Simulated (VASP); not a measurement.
These are PBE GGA, VASP's PBE PAW potentials (set 64) (plane waves; VASP) values and carry that method's errors.

A VASP calculation is set up with these files.

### KPOINTS
```
Automatic mesh
0
Gamma
1 1 1
0 0 0
```

### POSCAR
```
H2
1
   12.0000000000     0.0000000000     0.0000000000
    0.0000000000    12.5000000000     0.0000000000
    0.0000000000     0.0000000000    13.0000000000
H
2
Direct
  0.5000000000   0.5000000000   0.5288579568
  0.5000000000   0.5000000000   0.4711420432
```

### INCAR
```
SYSTEM = H2
PREC = Normal
ENCUT = 450
EDIFF = 1E-6
NELM = 100
ALGO = Normal
LREAL = Auto
LASPH = .TRUE.
ISMEAR = 0
SIGMA = 0.05
GGA = PE
LWAVE = .TRUE.
LCHARG = .FALSE.
NELMIN = 4
SYMPREC = 1E-4
LVHAR = .TRUE.
LORBIT = 11
```

POTCAR, in this order: H (PBE.64 set). Program: vasp_gam. Read from the step before: WAVECAR.

Output

OUTCAR:
```
 ion  position               nearest neighbor table
   1  0.500  0.500  0.529-   2 0.75
   2  0.500  0.500  0.471-   1 0.75
  LATTYP: Found a simple orthorhombic cell.
 ALAT       =    12.0000000000
 B/A-ratio  =     1.0416666667
 C/A-ratio  =     1.0833333333
 Subroutine PRICEL returns:
 Original cell was already a primitive cell.
 Subroutine GETGRP returns: Found  8 space group operations
The static configuration has the point symmetry D_2h.
The dynamic configuration has the point symmetry D_2h.
 Subroutine INISYM returns: Found  8 space group operations
 Subroutine IBZKPT returns following result:
 Found      1 irreducible k-points:

 Following reciprocal coordinates:
            Coordinates               Weight
  0.000000  0.000000  0.000000      1.000000
   k-points           NKPTS =      1   k-points in BZ     NKDIM =      1   number of bands    NBANDS=      5
   number of dos      NEDOS =    301   number of ions     NIONS =      2
   total plane-waves  NPLWV = 313600
   dimension x,y,z NGX =    64 NGY =   70 NGZ =   70
   dimension x,y,z NGXF=   128 NGYF=  140 NGZF=  140
   ions per type =               2
   PREC   = normal    normal or accurate (medium, high low for compatibility)
   ISTART =      1    job   : 0-new  1-cont  2-samecut
   ICHARG =      0    charge: 1-file 2-atom 10-const
   ISPIN  =      1    spin polarized calculation?
   LNONCOLLINEAR =      F non collinear calculations
   LSORBIT =      F    spin-orbit coupling
   INIWAV =      1    electr: 0-lowe 1-rand  2-diag
   ENCUT  =  450.0 eV  33.07 Ry    5.75 a.u.  20.76 21.62 22.49*2*pi/ulx,y,z
   NELM   =    100;   NELMIN=  4; NELMDL=  0     # of ELM steps
   EDIFF  = 0.1E-05   stopping-criterion for ELM
   LREAL  =      T    real-space projection
   NLSPLINE    = F    spline interpolate recip. space projectors
   LMAXMIX     =    2 max onsite mixed and CHGCAR
   VOSKOWN=      0    Vosko Wilk Nusair interpolation
   EDIFFG = 0.1E-04   stopping-criterion for IOM
   NSW    =      0    number of steps for IOM
   NBLOCK =      1;   KBLOCK =      1    inner block; outer block
   IBRION =     -1    ionic relax: 0-MD 1-quasi-New 2-CG
   NFREE  =      0    steps in history (QN), initial steepest desc. (CG)
   ISIF   =      2    stress and relaxation
   ISYM   =      2    0-nonsym 1-usesym 2-fastsym
   TEIN   =    0.0    initial temperature
   TEBEG  =    0.0;   TEEND  =   0.0 temperature during run
   SMASS  =  -3.00    Nose mass-parameter (am)
   PSTRESS=    0.0 pullay stress
   NELECT =       2.0000    total number of electrons
   EFERMI =   0.00;   METHOD = LEGACY
   ISMEAR =     0;   SIGMA  =   0.05  broadening in eV -4-tet -1-fermi 0-gaus
   IALGO  =     38    algorithm
   LDIAG  =      T    sub-space diagonalisation (order eigenvalues)
   IMIX   =      4    mixing-type and parameters
     AMIX     =   0.40;   BMIX     =  1.00
     AMIX_MAG =   1.60;   BMIX_MAG =  1.00
     AMIN     =   0.10
   GGA     = PE    functional components
   VOSKOWN =     0    Vosko Wilk Nusair interpolation
   LHFCALC =     F    Hartree Fock is set to
   LHFONE  =     F    Hartree Fock one center treatment
   AEXX    =    0.0000 exact exchange contribution
   IVDW    =     0    specifies the selected vdW correction
   LEPSILON=     F    determine dielectric tensor
   LRPA    =     F    only Hartree local field effects (RPA)
  energy-cutoff  :      450.00
  volume of cell :     1950.00
      direct lattice vectors                 reciprocal lattice vectors
    12.000000000  0.000000000  0.000000000     0.083333333  0.000000000  0.000000000
     0.000000000 12.500000000  0.000000000     0.000000000  0.080000000  0.000000000
     0.000000000  0.000000000 13.000000000     0.000000000  0.000000000  0.076923077
 k-point     1 :   0.0000 0.0000 0.0000  plane waves:   21118
 maximum number of plane-waves:     21118
```

**OSZICAR**
```
       N       E                     dE             d eps       ncg     rms          rms(c)
DAV:   1    -0.676772780525E+01   -0.67677E+01   -0.41435E-07    10   0.225E-03    0.580E-05
DAV:   2    -0.676772780518E+01    0.76216E-10   -0.55451E-10    15   0.131E-04    0.473E-05
DAV:   3    -0.676772780276E+01    0.24193E-08   -0.10838E-09    15   0.159E-04    0.429E-05
DAV:   4    -0.676772780351E+01   -0.75480E-09   -0.16342E-12    10   0.332E-05
   1 F= -.67677278E+01 E0= -.67677278E+01  d E =-.688595E-13
```

**OUTCAR**
```
------------------------ aborting loop because EDIFF is reached ----------------------------------------
  FORCE on cell =-STRESS in cart. coord.  units (eV):
  Direction    XX          YY          ZZ          XY          YZ          ZX
  --------------------------------------------------------------------------------------
  Total       -0.0685975     -0.0689977     -0.0893004     -0.0000000      0.0000000      0.0000000
  in kB       -0.0563617     -0.0566906     -0.0733718     -0.0000000      0.0000000      0.0000000
  external PRESSURE =      -0.0621414 kB  Pullay stress =       0.0000000 kB
  volume of cell :     1950.00
      direct lattice vectors                 reciprocal lattice vectors
    12.000000000  0.000000000  0.000000000     0.083333333  0.000000000  0.000000000
     0.000000000 12.500000000  0.000000000     0.000000000  0.080000000  0.000000000
     0.000000000  0.000000000 13.000000000     0.000000000  0.000000000  0.076923077
 POSITION                                       TOTAL-FORCE (eV/Angst)
 -----------------------------------------------------------------------------------
      6.00000      6.25000      6.87515         0.000000      0.000000     -0.001120
      6.00000      6.25000      6.12485         0.000000     -0.000000      0.001120
 -----------------------------------------------------------------------------------
    total drift:                                0.000000      0.000000      0.000000
  FREE ENERGIE OF THE ION-ELECTRON SYSTEM (eV)
  ---------------------------------------------------
  free  energy   TOTEN  =        -6.7677278035 eV

  energy  without entropy=       -6.7677278035  energy(sigma->0) =       -6.76772780

 total charge

# of ion       s       p       d       tot
------------------------------------------
    1        0.608   0.028   0.000   0.636
    2        0.608   0.028   0.000   0.636
--------------------------------------------------
tot          1.217   0.055   0.000   1.272
```
(Selected blocks of OUTCAR.)

The cell is a molecule in a box.
